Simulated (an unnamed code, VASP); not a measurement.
# Cross-check of SiC between VASP and the unnamed code, part 3 of 3

One calculation is typed for both programs; each brings its own data sets. How far apart do they land? The cell is generated by rule, not measured, and may not be a known phase. The cell is taken from a series of runs on this material, whose earlier steps may have relaxed, scaled, displaced or heated it; both programs get it as it stands.

VASP 6.6.1 and the unnamed code.

So far: Starting point; VASP: zone-centre phonons, LDA.

The structure was built from a prototype and need not be the compound's stable phase.

## (3) the unnamed code: zone-centre phonons, LDA

Level of this step: the unnamed code beside VASP: Kohn-Sham DFT, plane waves, LDA (unnamed code).

The unnamed code runs on its PAW soft_1 files.

The same cell, functional (in two slightly different forms), mesh and smearing now go to the unnamed code, which takes its cutoff from its data sets.

input.yaml reads:

```yaml
crystal:
  lattice:
    - [2.5148738591, -0.0057868602, -0.1750223132]
    - [-0.0057868602, 2.5148738591, -0.1750223132]
    - [0.3881967547, 0.3881967547, 22.1309121921]
  atoms:
    - { symbol: Si, position: [0.4158399959, 0.0378344213, -0.1005145337] }
    - { symbol: Si, position: [0.4384903185, 1.5890035977, 0.0074794202] }
    - { symbol: Si, position: [-0.0800587957, 0.6412108563, 0.1094942502] }
    - { symbol: Si, position: [0.5612546474, 0.7244596383, 0.2142857143] }
    - { symbol: Si, position: [0.6445034294, 1.3657730814, 0.3190771784] }
    - { symbol: Si, position: [-0.303289312, 0.8472239672, 0.4210920083] }
    - { symbol: Si, position: [0.2478798644, -0.1301257102, 0.5290859623] }
    - { symbol: C, position: [0.7782177943, -0.1004207922, 0.5960090213] }
    - { symbol: C, position: [0.7953874981, 0.4166497376, 0.6335302381] }
    - { symbol: C, position: [0.314089245, 0.4354219414, 0.6746005925] }
    - { symbol: C, position: [0.3321933443, -0.0464790586, 0.7142857143] }
    - { symbol: C, position: [0.8502923443, -0.0283749593, 0.7539708361] }
    - { symbol: C, position: [0.8690645481, 0.4903267876, 0.7950411904] }
    - { symbol: C, position: [0.3861350779, 0.5074964914, 0.8325624072] }
kpoints:
  mp_grid: { grid: [8, 8, 2] }
hamiltonian:
  xc: lda
  pseudopotentials: { kind: paw, paw: { folder: soft_1 }, xc_functional: pbe }
scf:
  occupations: { method: gaussian, width: 0.02 }
output:
  eigenvalues: true
phonons:
  method: dfpt
```

Started as:

```bash
dft run input.yaml --threads 8 --pin off --max-ram 20480MiB --backend cpu --events-out ev --progress --plain --runs-dir out
```

Numbers of over 12 decimals in the logs are rounded to 6 here.

The log of the run:

```text
Warning: crystal.symmetry: narrowed to the stabiliser of the run's FFT grids — unitary ops 2 → 1. A phonons.method: dfpt run fills in the rows of the dynamical matrix that it does not solve by its symmetry operations, which is exact only for operations that map its FFT grids onto themselves: filled in by any other, the frequencies could depend on the order in which like atoms are typed, or, by more than the grids' own error, on where the crystal sits among the grids' points. Excluded: 1 operation. The run can therefore solve more perturbations, solve them on more k-points, or both, and cost more. [rest of the remark cut]
Engine: dft, aarch64-unknown-linux-gnu
Pseudopotentials: kind: paw
Pseudopotential: Si, paw, valence charge 4, recommended cutoff 420 eV (normal), soft_1/Si.paw
Pseudopotential: C, paw, valence charge 4, recommended cutoff 420 eV (normal), soft_1/C.paw
Functional definition: SPW92
  exchange = slater_x
  correlation = pw_c
Crystal: 14 atoms, lattice volume = 140.311 Å³
Basis set: ecut = 420 eV, 2729 PW (Γ), exchange–correlation on 36×36×300 points (8 copies of the dense FFT grid, shifted against one another)
Bands: 42, of which v1, the nominal top of the filled ones, is band 28 counted from 1 (27 counted from 0)
Symmetry: 2 space group operations
k-points: 68 of 128 (irreducible under 1 space group operation, time reversal used)
Non-local potential: Si, projectors of the file, l = 0: 2, l = 1: 2, l = 2: 1
Non-local potential: C, projectors of the file, l = 0: 2, l = 1: 2, l = 2: 1
PAW form: soft (Blöchl's): semilocal exchange-correlation on the pseudo side does not see the compensation charge
PAW frozen core: Si, regenerated for the run's functional, and the local potential with it (the file was generated under x = pbe(κ = 0.804, μ = 0.219515), c = pbe(β = 0.066725))
PAW frozen core: C, regenerated for the run's functional, and the local potential with it (the file was generated under x = pbe(κ = 0.804, μ = 0.219515), c = pbe(β = 0.066725))
PAW one-centre angular grid: Si, 110 points (default); XC on 64 Gauss nodes
PAW one-centre angular grid: C, 110 points (default); XC on 64 Gauss nodes
Initial density: superposition of atomic densities (chi_scale 0.1, normalization cell, long waves of neutral atoms (reshape's long-wave potential 18.54 eV rms, cloud 1.87 Å wide))
Initial wavefunctions: pseudopotential atomic-orbital guess
Functional: x = slater, c = lda
SCF iter   1: F=—  HF=-5960.100915 eV  |F-HF|=—  |Δ(HF+E_count)|=         —  Δρ=8.20e-2  dr2=2.75e1  ethr=3.10e-3  ⟨swp⟩=7.7  Hψ=14992  notcnv=0  defer=167
preconditioner: auto → Kerker (q_TF=auto, 2.341 Å⁻¹)  [metal: Δε(μ)=0.015 eV  Ē_g=12.059 eV  σ=0.020 eV  W_gap=0.36  n_scr=16 (ndim 8)  ℏωp=23.5 eV  f_vac=0.000  D(μ)=6.04/eV (n_scr^D=50)]
SCF iter   2: F=—  HF=-5957.846545 eV  |F-HF|=—  |Δ(HF+E_count)|=    2.25e0  Δρ=4.14e-2  dr2=5.52e0  ethr=3.10e-3  ⟨swp⟩=2.5  Hψ=5790  notcnv=0  defer=544
preconditioner: auto → none  [insulator: Δε(μ)=0.067 eV  Ē_g=11.830 eV  σ=0.020 eV  W_gap=0.98  n_scr=16 (ndim 8)  ℏωp=23.5 eV  f_vac=0.000  D(μ)=0.41/eV (n_scr^D=4)  ε∞_Penn≈4.9]
SCF iter   3: F=—  HF=-5957.263807 eV  |F-HF|=—  |Δ(HF+E_count)|=   5.83e-1  Δρ=1.01e-2  dr2=5.51e0  ethr=3.10e-3  ⟨swp⟩=2.3  Hψ=5058  notcnv=0  defer=538
SCF iter   4: F=—  HF=-5957.182048 eV  |F-HF|=—  |Δ(HF+E_count)|=   8.18e-2  Δρ=4.77e-3  dr2=5.73e-2  ethr=3.10e-3  ⟨swp⟩=1.1  Hψ=3043  notcnv=0  defer=532
SCF iter   5: F=—  HF=-5957.171330 eV  |F-HF|=—  |Δ(HF+E_count)|=   1.07e-2  Δρ=1.56e-3  dr2=2.62e-3  ethr=1.02e-4  ⟨swp⟩=2.7  Hψ=4365  notcnv=0  defer=536
SCF iter   6: F=—  HF=-5957.170534 eV  |F-HF|=—  |Δ(HF+E_count)|=   7.95e-4  Δρ=6.13e-4  dr2=1.29e-3  ethr=4.68e-6  ⟨swp⟩=2.0  Hψ=3956  notcnv=0  defer=536
SCF iter   7: F=—  HF=-5957.170335 eV  |F-HF|=—  |Δ(HF+E_count)|=   2.00e-4  Δρ=1.36e-4  dr2=1.59e-4  ethr=2.31e-6  ⟨swp⟩=2.7  Hψ=4250  notcnv=0  defer=536
SCF iter   8: F=—  HF=-5957.170324 eV  |F-HF|=—  |Δ(HF+E_count)|=   1.09e-5  Δρ=3.08e-5  dr2=1.72e-5  ethr=2.83e-7  ⟨swp⟩=1.3  Hψ=2612  notcnv=0  defer=536
SCF iter   9: F=—  HF=-5957.170323 eV  |F-HF|=—  |Δ(HF+E_count)|=   1.16e-6  Δρ=1.27e-5  dr2=2.76e-7  ethr=3.08e-8  ⟨swp⟩=1.7  Hψ=2593  notcnv=0  defer=536
SCF iter  10: F=—  HF=-5957.170323 eV  |F-HF|=—  |Δ(HF+E_count)|=   8.02e-7  Δρ=3.02e-6  dr2=1.20e-8  ethr=4.92e-10  ⟨swp⟩=2.0  Hψ=4201  notcnv=0  defer=536
SCF iter  11: F=—  HF=-5957.170323 eV  |F-HF|=—  |Δ(HF+E_count)|=  2.86e-10  Δρ=8.89e-7  dr2=2.97e-9  ethr=2.15e-11  ⟨swp⟩=2.5  Hψ=3981  notcnv=0  defer=536
SCF iter  12: F=—  HF=-5957.170323 eV  |F-HF|=—  |Δ(HF+E_count)|=  1.10e-10  Δρ=3.48e-7  dr2=3.54e-10  ethr=5.31e-12  ⟨swp⟩=2.3  Hψ=3190  notcnv=0  defer=536
SCF iter  13: F=—  HF=-5957.170323 eV  |F-HF|=—  |Δ(HF+E_count)|=  5.91e-11  Δρ=8.23e-8  dr2=2.57e-11  ethr=1.00e-12  ⟨swp⟩=2.3  Hψ=3455  notcnv=0  defer=536
SCF iter  14: F=-5957.170323 eV  HF=-5957.170323 eV  |F-HF|=9.09e-13  |Δ(HF+E_count)|=  4.55e-12  Δρ=2.55e-8  dr2=1.79e-12  ethr=1.00e-12  ⟨swp⟩=16.0  Hψ=19657  notcnv=0
SCF 1 converged in 14 iterations: F = -5957.170323 eV  dr2 = 1.79e-12
  greatest PAW one-centre occupation: 0.657 electrons in one spin orbital (limit 2), on the Si atom at site 3 (counted from 0), in its partial waves of l = 0
DFPT response loops at Γ: preconditioner auto → Kerker (q_TF=auto, 2.341 Å⁻¹) (partly filled bands, converged f_vac=0.000); β = 1.00, the filter's whole step (`scf.mixing.beta` (0.50) is not read by the response loops under this deck's `scf.mixing.preconditioner`; to damp them name `kerker` or `kerker_dos`, under which they read `scf.mixing.beta`, and type it under 1.00, their step now; both keys bind the ground state too); Broyden in place of MSR1
SCF converged after 14 iterations
Free energy (F): -5957.170323 eV
Harris-Foulkes:  -5957.170323 eV  (|F-HF|=9.09e-13)
Internal energy: -5957.170137 eV  (E = F + TS)
E sigma→0 (E₀):  -5957.170230 eV
Entropy (-TS):   -0.000186 eV (-0.013 meV/atom)
Fermi energy:    11.271002 eV
--- Per-component energies (eV) ---
  E_band       = 204.681381
  E_kinetic    = 927.193803
  E_local      = -8625.007734  (includes V_loc(G=0)·N_el)
  E_nonlocal   = 332.571470
  E_hartree    = 4199.748314
  E_xc         = -731.790194
  E_vxc        = -757.504347  (∫ρ·V_xc dr)
  E_paw        = -4040.171660  (= ΣΔE_a)
  E_vpaw       = -72.068686  (= ΣTr[D̂ρ^β])
  E_aug_tail   = 0.000380  (compensation charges beyond the density's cutoff)
  E_ewald      = 1979.255340
  E_core_change = 1.030143  (= ΣΔE_core)
  E_smearing   = -0.000186  (= −TS)
  E_closure    = 0.000000  (closes the sum)
  Σ components = -5957.170323   (vs F -5957.170323, Δ=0.00e0)
--- Band table (eV; the first three rows and the last of 68) ---
  k-point 0: bands = [... 24 lower, 12.5172, 12.5179, 14.7283, 14.8757, 14.9169, 15.6607, 16.6529, 16.6563, ... 10 higher]
  k-point 1: bands = [... 24 lower, 12.5173, 12.5179, 14.7527, 14.8695, 14.9321, 15.6659, 16.5175, 16.7584, ... 10 higher]
  k-point 2: bands = [... 24 lower, 12.2998, 12.5572, 13.8272, 13.9259, 14.3719, 15.3170, 15.4945, 15.7086, ... 10 higher]
  k-point 67: bands = [... 24 lower, 9.0739, 9.2085, 9.2870, 9.3717, 9.5679, 9.9188, 10.9505, 11.5496, ... 10 higher]
--- Phonons (Γ-DFPT): 42 representative perturbations + reference, on 68 of 128 k-points (Σ response iterations 140) ---
  ASR residual: 1.337e-5 → 0.000e0 eV/Å²; symmetrization residual: 1.665e-6 eV/Å²
  The last average, over the group as it would stand without the narrowing to the FFT grids, took up to 1.968e-6 eV/Å² of the zone centre's force constants
  ASR residual per site (eV/Å²): 3.67e-6 1.24e-6 4.23e-6 2.14e-6 2.63e-6 1.25e-6 3.34e-6 1.34e-5 1.23e-5 3.84e-6 5.34e-6 3.02e-6 8.50e-6 1.29e-5
  Γ frequencies (cm⁻¹): -10.79 0.00 0.00 0.00 33.48 46.40 50.29 86.14 92.45 101.86 108.30 110.49 116.06 123.55 156.19 175.28 175.37 250.62 261.08 261.08 262.63 263.90 295.99 359.48 404.97 404.98 589.65 589.71 599.00 721.58 721.71 855.43 1025.82 1025.91 1104.00 1143.65 1144.41 1144.43 1215.12 1225.29 1225.40 1260.57
  non-analytic LO–TO correction: not included (Born effective charges unavailable; polar crystals: no LO–TO splitting at Γ)
```

The job ended after 3.2 min (8 threads of Arm Neoverse V2, shared host; peak memory 1.6 GiB).

## (4) Comparison

Known differences besides the potentials themselves: the cutoff is 420 eV in the unnamed code and 600 eV in VASP; VASP's log shows a relativistic correction to its local exchange, the unnamed code's none. Total energies have different zeros and are not compared.

Compared:

```tsv
quantity	unnamed code	VASP	difference
optical mode 1 (imaginary, printed as negative) (cm⁻¹)	-10.8	-11.5	+0.7
optical mode 2 (cm⁻¹)	33.5	33.5	0.0
optical mode 3 (cm⁻¹)	46.4	46.1	+0.3
optical mode 4 (cm⁻¹)	50.3	50.0	+0.52 %
optical mode 5 (cm⁻¹)	86.1	85.9	+0.30 %
optical mode 6 (cm⁻¹)	92.5	92.1	+0.40 %
optical mode 7 (cm⁻¹)	101.9	101.9	-0.01 %
optical mode 8 (cm⁻¹)	108.3	108.2	+0.09 %
optical mode 9 (cm⁻¹)	110.5	110.3	+0.14 %
optical mode 10 (cm⁻¹)	116.1	116.2	-0.14 %
optical mode 11 (cm⁻¹)	123.5	123.6	-0.06 %
optical mode 12 (cm⁻¹)	156.2	156.3	-0.09 %
optical mode 13 to 14 (cm⁻¹)	175.3	175.4	-0.05 %
optical mode 15 (cm⁻¹)	250.6	250.4	+0.08 %
optical mode 16 to 17 (cm⁻¹)	261.1	261.0	+0.04 %
optical mode 18 (cm⁻¹)	262.6	263.3	-0.26 %
optical mode 19 (cm⁻¹)	263.9	264.3	-0.14 %
optical mode 20 (cm⁻¹)	296.0	296.2	-0.07 %
optical mode 21 (cm⁻¹)	359.5	359.3	+0.06 %
optical mode 22 to 23 (cm⁻¹)	405.0	405.3	-0.08 %
optical mode 24 to 25 (cm⁻¹)	589.6	590.0	-0.06 %
optical mode 26 (cm⁻¹)	599.0	599.5	-0.08 %
optical mode 27 to 28 (cm⁻¹)	721.6	721.2	+0.05 %
optical mode 29 (cm⁻¹)	855.4	857.0	-0.19 %
optical mode 30 to 31 (cm⁻¹)	1025.8	1031.4	-0.54 %
optical mode 32 (cm⁻¹)	1104.0	1105.6	-0.15 %
```

Modes are paired by rising frequency, not by their patterns, so a pair may set unlike modes beside each other; they are those without the splitting of longitudinal modes.

## (5) Outcome

| Quantity | Value |
| --- | --- |
| r.m.s. difference of the optical zone-centre modes, each program's sorted by frequency (zone-centre phonons, LDA) | 2.3 cm⁻¹ |
| difference in optical mode 30 to 31 (zone-centre phonons, LDA) | -0.5 % |

In words: The r.m.s. difference of the optical zone-centre modes, each program's sorted by frequency is 2.3 cm⁻¹ (zone-centre phonons, LDA). Among the rows given in per cent, the largest difference of the zone-centre phonons, LDA pair is in optical mode 30 to 31, -0.5 %. How closely two codes agree says nothing of how well the functional describes the real material.

[Lines on the potential files, build, host, timing and source positions are cut from VASP's logs without a mark.]

[Logs are printed without paths, hosts, clocks, repeated set-up lines and the standing remarks that a program may print on its own settings, such as how far it seeks lower states.]

[Hosts, paths, dates, database ids (printed as entryN), source tags and the programs' standing remarks are cut or masked in the printed files.]

[VASP runs that did not converge can be left out without a line of their own.]
